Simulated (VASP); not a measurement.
# TiP (F-43m) in VASP: notebook

TiP is run at these levels: PBEsol; tasks: single point.

Everything below comes from runs of VASP 6.6.1. Logs are shortened: lines on timing, memory, paths and dates and some standing lists are left out, and cuts for length are marked.

### Step 1. The cell of the first run

It takes space group F-43m (No. 216, cubic). Conventional cell: a = 5.144 Å, b = 5.144 Å, c = 5.144 Å, α = 90.00°, β = 90.00°, γ = 90.00°. Within 2.9 Å of Ti (site symmetry -43m) lie 4 P at 2.23 Å. P (site symmetry -43m) has 4 Ti at 2.23 Å within 2.9 Å.

### Step 2. Single point, PBEsol

INCAR

```
PREC = Accurate ; ENCUT = 520
EDIFF = 1E-6 ; ISMEAR = 0
SIGMA = 0.05 ; LREAL = F
LASPH = T ; NELM = 60
ALGO = Normal ; ISIF = 2
LWAVE = F ; LCHARG = F
GGA = PS ; NBANDS = 16
```

KPOINTS

```
Automatic mesh
0
Gamma
  10 10 10
```

POSCAR

```
TiP
1.0
    0.0000000000      2.5719267700      2.5719267700
    2.5719267700      0.0000000000      2.5719267700
    2.5719267700      2.5719267700      0.0000000000
Ti P
1 1
Direct
    0.0000000000      0.0000000000      0.0000000000
    0.2500000000      0.2500000000      0.2500000000
```

Potentials or basis: VASP PAW PBE potentials, release 64 (Ti_sv, P).

The run is started by

```
$ cat potpaw_PBE.64/Ti_sv/POTCAR potpaw_PBE.64/P/POTCAR > POTCAR
$ mpirun -np 1 vasp_std > vasp.out
```

OUTCAR:

```text
PREC = Accurate
   ENCUT = 520
   EDIFF = 1E-6
   ISMEAR = 0
   LREAL = F
   LASPH = T
   NELM = 60
   ISIF = 2
   GGA = PS

 ion  position               nearest neighbor table
   1  0.000  0.000  0.000-   2 2.23   2 2.23   2 2.23   2 2.23
   2  0.250  0.250  0.250-   1 2.23   1 2.23   1 2.23   1 2.23

  LATTYP: Found a face centered cubic cell.
 ALAT       =     5.1438535400

  Lattice vectors:

 A1 = (   0.0000000000,   2.5719267700,   2.5719267700)
 A2 = (   2.5719267700,   0.0000000000,   2.5719267700)
 A3 = (   2.5719267700,   2.5719267700,   0.0000000000)

Analysis of symmetry for initial positions (statically):
=====================================================================
 Subroutine PRICEL returns:
 Original cell was already a primitive cell.

 Routine SETGRP: Setting up the symmetry group for a
 face centered cubic supercell.

 Subroutine GETGRP returns: Found 24 space group operations
 (whereof 24 operations were pure point group operations)
 out of a pool of 48 trial point group operations.

The static configuration has the point symmetry T_d .

Analysis of symmetry for dynamics (positions and initial velocities):
=====================================================================
 Subroutine PRICEL returns:
 Original cell was already a primitive cell.

 Routine SETGRP: Setting up the symmetry group for a
 face centered cubic supercell.

 Subroutine GETGRP returns: Found 24 space group operations
 (whereof 24 operations were pure point group operations)
 out of a pool of 48 trial point group operations.

The dynamic configuration has the point symmetry T_d .

 Subroutine INISYM returns: Found 24 space group operations
 (whereof 24 operations are pure point group operations),
 and found     1 'primitive' translations

----------------------------------------------------------------------------------------

                                     Primitive cell

  volume of cell :      34.0256

  direct lattice vectors                    reciprocal lattice vectors
     0.000000000  2.571926770  2.571926770    -0.194406779  0.194406779  0.194406779
     2.571926770  0.000000000  2.571926770     0.194406779 -0.194406779  0.194406779
     2.571926770  2.571926770  0.000000000     0.194406779  0.194406779 -0.194406779

  length of vectors
     3.637253720  3.637253720  3.637253720     0.336722419  0.336722419  0.336722419

  position of ions in fractional coordinates (direct lattice)
     0.000000000  0.000000000  0.000000000
     0.250000000  0.250000000  0.250000000

  ion indices of the primitive-cell ions
   primitive index   ion index
                 1           1
                 2           2

----------------------------------------------------------------------------------------

 KPOINTS: Automatic mesh

Automatic generation of k-mesh.
 Grid dimensions read from file:
 generate k-points for:   10   10   10

 Generating k-lattice:

  Cartesian coordinates                     Fractional coordinates (reciprocal lattice)
    -0.019440678  0.019440678  0.019440678     0.100000000  0.000000000  0.000000000
     0.019440678 -0.019440678  0.019440678     0.000000000  0.100000000  0.000000000
     0.019440678  0.019440678 -0.019440678     0.000000000  0.000000000  0.100000000

  Length of vectors
     0.033672242  0.033672242  0.033672242

  Shift w.r.t. Gamma in fractional coordinates (k-lattice)
     0.000000000  0.000000000  0.000000000

 Subroutine IBZKPT returns following result:
 ===========================================

 Found     47 irreducible k-points:

 Following reciprocal coordinates:
            Coordinates               Weight
  0.000000  0.000000  0.000000      1.000000
  0.100000  0.000000  0.000000      8.000000
  0.200000  0.000000  0.000000      8.000000
  0.300000  0.000000  0.000000      8.000000
  0.400000  0.000000  0.000000      8.000000
  0.500000  0.000000  0.000000      4.000000
[... 16 lines left out ...]
  0.300000  0.300000  0.000000      6.000000
  0.400000  0.300000  0.000000     24.000000
 [... further k-points ...]
   k-points           NKPTS =     47   k-points in BZ     NKDIM =     47   number of bands    NBANDS=     16
   number of dos      NEDOS =    301   number of ions     NIONS =      2
   total plane-waves  NPLWV =  21952
   dimension x,y,z NGX =    28 NGY =   28 NGZ =   28
   dimension x,y,z NGXF=    56 NGYF=   56 NGZF=   56
   ions per type =               1   1
   NGX,Y,Z   is equivalent  to a cutoff of  12.80, 12.80, 12.80 a.u.
   NGXF,Y,Z  is equivalent  to a cutoff of  25.60, 25.60, 25.60 a.u.
 SYSTEM =  unknown system
   PREC   = accura    normal or accurate (medium, high low for compatibility)
   ISTART =      0    job   : 0-new  1-cont  2-samecut
   ICHARG =      2    charge: 1-file 2-atom 10-const
   ISPIN  =      1    spin polarized calculation?
   LNONCOLLINEAR =      F non collinear calculations
   LSORBIT =      F    spin-orbit coupling
   LASPH  =      T    aspherical Exc in radial PAW
   ENCUT  =  520.0 eV  38.22 Ry    6.18 a.u.   6.76  6.76  6.76*2*pi/ulx,y,z
   NELM   =     60;   NELMIN=  2; NELMDL= -5     # of ELM steps
   EDIFF  = 0.1E-05   stopping-criterion for ELM
   LREAL  =      F    real-space projection
   EDIFFG = 0.1E-04   stopping-criterion for IOM
   NSW    =      0    number of steps for IOM
   IBRION =     -1    ionic relax: 0-MD 1-quasi-New 2-CG
   NFREE  =      0    steps in history (QN), initial steepest desc. (CG)
   ISIF   =      2    stress and relaxation
   ISYM   =      2    0-nonsym 1-usesym 2-fastsym
   POTIM  = 0.5000    time-step for ionic-motion
   TEBEG  =    0.0;   TEEND  =   0.0 temperature during run
   PSTRESS=    0.0 pullay stress
   NELECT =      17.0000    total number of electrons
   NUPDOWN=      -1.0000    fix difference up-down
   EMIN   =  10.00;   EMAX   =-10.00  energy-range for DOS
   EFERMI =   0.00;   METHOD = LEGACY
   ISMEAR =     0;   SIGMA  =   0.05  broadening in eV -4-tet -1-fermi 0-gaus
   EFERMI_NEDOS =   21; number of points for ismear=-14 and -15
   IALGO  =     38    algorithm
   IMIX   =      4    mixing-type and parameters
     AMIX     =   0.40;   BMIX     =  1.00
     AMIX_MAG =   1.60;   BMIX_MAG =  1.00
  volume/ion in A,a.u.               =      17.01       114.81
  Fermi-wavevector in a.u.,A,eV,Ry     =   1.299040  2.454830 22.959900  1.687505
  Thomas-Fermi vector in A             =   2.430330
   LORBIT       =      0    0 simple, 1 ext, 2 COOP (PROOUT), +10 PAW based schemes
   GGA     = PS    functional components
   LHFCALC =     F    Hartree Fock is set to
   AEXX    =    0.0000 exact exchange contribution
   IVDW    =     0    specifies the selected vdW correction
   LEPSILON=     F    determine dielectric tensor
   LRPA    =     F    only Hartree local field effects (RPA)
 non-spin polarized calculation
 Gauss-broadening in eV      SIGMA  =   0.05
  energy-cutoff  :      520.00
  volume of cell :       34.03
 maximum number of plane-waves:       941
   NGX = 13   NGY = 13   NGZ = 13

 number of electron      16.9999996 magnetization

 Free energy of the ion-electron system (eV)
  ---------------------------------------------------
  ext. energy  EPLUGINS =         0.00000000
  ---------------------------------------------------
  free energy    TOTEN  =       -14.50515247 eV

  energy without entropy =      -14.50272357  energy(sigma->0) =      -14.50393802

 E-fermi :   7.4654     XC(G=0): -10.9271

 val. band max:        7.3504025785   @ k =   0.4000   0.2000   0.0000
 cond. band min:       7.4675393664   @ k =  -0.3000   0.3000   0.1000
 fundamental gap:      0.1171367878
 Fermi energy:         7.4653606612

 k-point     1 :       0.0000    0.0000    0.0000
  band No.  band energies     occupation
      1     -49.1336      2.00000
      2     -25.5403      2.00000
      3     -25.5403      2.00000
      4     -25.5403      2.00000
      5      -4.3450      2.00000
      6       4.4402      2.00000
[... 8 lines left out ...]
     15      16.4091      0.00000
     16      16.4091      0.00000

 k-point     2 :       0.1000    0.0000    0.0000
  band No.  band energies     occupation
      1     -49.1327      2.00000
      2     -25.5509      2.00000
      3     -25.5417      2.00000
      4     -25.5417      2.00000
      5      -4.2157      2.00000
      6       4.2471      2.00000
[... 8 lines left out ...]
     15      16.2696      0.00000
     16      16.5395      0.00000

 k-point     3 :       0.2000    0.0000    0.0000
  band No.  band energies     occupation
      1     -49.1304      2.00000
      2     -25.5788      2.00000
      3     -25.5457      2.00000
      4     -25.5457      2.00000
      5      -3.8575      2.00000
      6       3.7894      2.00000
[... 8 lines left out ...]
     15      15.9589      0.00000
     16      16.8607      0.00000

 k-point     4 :       0.3000    0.0000    0.0000
  band No.  band energies     occupation
      1     -49.1275      2.00000
      2     -25.6129      2.00000
      3     -25.5505      2.00000
      4     -25.5505      2.00000
      5      -3.3656      2.00000
      6       3.2833      2.00000
[... 8 lines left out ...]
     15      16.5684      0.00000
     16      17.1141      0.00000
[... 324 lines left out ...]
 k-point    22 :      -0.2000    0.2000    0.0000
  band No.  band energies     occupation
      1     -49.1265      2.00000
      2     -25.6088      2.00000
      3     -25.5700      2.00000
      4     -25.5503      2.00000
      5      -3.1987      2.00000
      6       3.3878      2.00000
[... 8 lines left out ...]
     15      15.8212      0.00000
     16      17.2495      0.00000

 k-point    23 :       0.3000    0.3000    0.0000
  band No.  band energies     occupation
      1     -49.1255      2.00000
      2     -25.6123      2.00000
      3     -25.5659      2.00000
      4     -25.5659      2.00000
      5      -3.0325      2.00000
      6       3.0079      2.00000
[... 8 lines left out ...]
     15      16.0171      0.00000
     16      19.3302      0.00000

 k-point    24 :       0.4000    0.3000    0.0000
  band No.  band energies     occupation
      1     -49.1237      2.00000
      2     -25.6278      2.00000
      3     -25.5737      2.00000
      4     -25.5704      2.00000
      5      -2.6742      2.00000
      6       2.8134      2.00000
[... 8 lines left out ...]
     15      16.0246      0.00000
     16      19.2847      0.00000

 [... further k-points ...]

------------------------ aborting loop because EDIFF is reached ----------------------------------------

  FORCE on cell =-STRESS in cart. coord.  units (eV):
  Direction    XX          YY          ZZ          XY          YZ          ZX
  --------------------------------------------------------------------------------------
  -------------------------------------------------------------------------------------
  Total        5.6040103      5.6040103      5.6040103      0.0000000      0.0000000      0.0000000
  in kB      263.8783232    263.8783232    263.8783232      0.0000000      0.0000000      0.0000000
  external PRESSURE =     263.8783232 kB  Pullay stress =       0.0000000 kB

 VOLUME and BASIS-vectors are now :
 -----------------------------------------------------------------------------
  energy-cutoff  :      520.00
  volume of cell :       34.03
      direct lattice vectors                 reciprocal lattice vectors
     0.000000000  2.571926770  2.571926770    -0.194406779  0.194406779  0.194406779
     2.571926770  0.000000000  2.571926770     0.194406779 -0.194406779  0.194406779
     2.571926770  2.571926770  0.000000000     0.194406779  0.194406779 -0.194406779

 POSITION                                       TOTAL-FORCE (eV/Angst)
 -----------------------------------------------------------------------------------
      0.00000      0.00000      0.00000        -0.000000     -0.000000     -0.000000
      1.28596      1.28596      1.28596         0.000000      0.000000      0.000000
 -----------------------------------------------------------------------------------
    total drift:                                0.000001      0.000001      0.000001

  FREE ENERGIE OF THE ION-ELECTRON SYSTEM (eV)
  ---------------------------------------------------
  free  energy   TOTEN  =       -14.5051524697 eV

  energy  without entropy=      -14.5027235722  energy(sigma->0) =      -14.50393802
```

It used 31 s of CPU time on 1 thread of Intel Xeon 6975P-C (shared host).

What came out:

| Quantity | Value |
| --- | --- |
| Free energy | -14.5052 eV |
| Pressure | 26.4 GPa |

Caveat: the PAW data sets were made with another functional, which shifts forces and pressure a little.

(Continued in part 2 of 2.)
